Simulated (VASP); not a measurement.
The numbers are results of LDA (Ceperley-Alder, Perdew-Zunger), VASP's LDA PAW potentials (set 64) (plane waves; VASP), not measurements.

VASP ran on this input.

File KPOINTS:
```
Automatic mesh
0
Gamma
10 10 6
0 0 0
```

**INCAR**
```
SYSTEM = InN
PREC = Accurate; ENCUT = 520; LREAL = .FALSE.
LASPH = .TRUE.
EDIFF = 1E-7; NELM = 100; ALGO = Normal
LMAXMIX = 4
ISMEAR = 1; SIGMA = 0.1
IBRION = 2; NSW = 30; ISIF = 4
EDIFFG = -0.01
LWAVE = .FALSE.; LCHARG = .FALSE.
```

POSCAR:
```
InN
1
    1.7372707136    -3.0090412105     0.0000000000
    1.7372707136     3.0090412105     0.0000000000
    0.0000000000     0.0000000000     5.6050212143
In N
2 2
Direct
  0.6666670000   0.3333330000   0.4999186881
  0.3333330000   0.6666670000   0.9999186881
  0.6666670000   0.3333330000   0.8790813119
  0.3333330000   0.6666670000   0.3790813119
```

POTCAR, in this order: In_d N (LDA.64 set). Program: vasp_std.

Unless said otherwise, spin-orbit coupling is left out, though it shifts the bands of the heavy elements here.

Question: Predict the energy per atom (σ→0), pressure, band gap (on the k-mesh).

Answer: 
The energy per atom (σ→0) is -6.178 eV/atom, the band gap (on the k-mesh) comes out as none (metal, semimetal or under 0.01 eV) and the pressure is 4.62 GPa.

OSZICAR:
```
...
DAV:  10    -0.247111424546E+02    0.25987E-02   -0.90742E-03  4078   0.129E+00    0.213E-01
DAV:  11    -0.247112833446E+02   -0.14089E-03   -0.39736E-03  3888   0.526E-01    0.135E-01
DAV:  12    -0.247111462001E+02    0.13714E-03   -0.61289E-04  3982   0.290E-01    0.440E-02
DAV:  13    -0.247111529612E+02   -0.67611E-05   -0.43039E-05  3612   0.624E-02    0.186E-02
DAV:  14    -0.247111508884E+02    0.20728E-05   -0.41029E-06  3868   0.299E-02    0.755E-03
DAV:  15    -0.247111506330E+02    0.25546E-06   -0.18939E-06  3800   0.108E-02    0.377E-03
DAV:  16    -0.247111506234E+02    0.95542E-08   -0.77468E-08  1662   0.255E-03
   1 F= -.24711151E+02 E0= -.24711233E+02  d E =-.247112E+02
```

The compound is InN in the wurtzite structure. This cell is one point of a volume scan, at 0.97 of the reference volume.
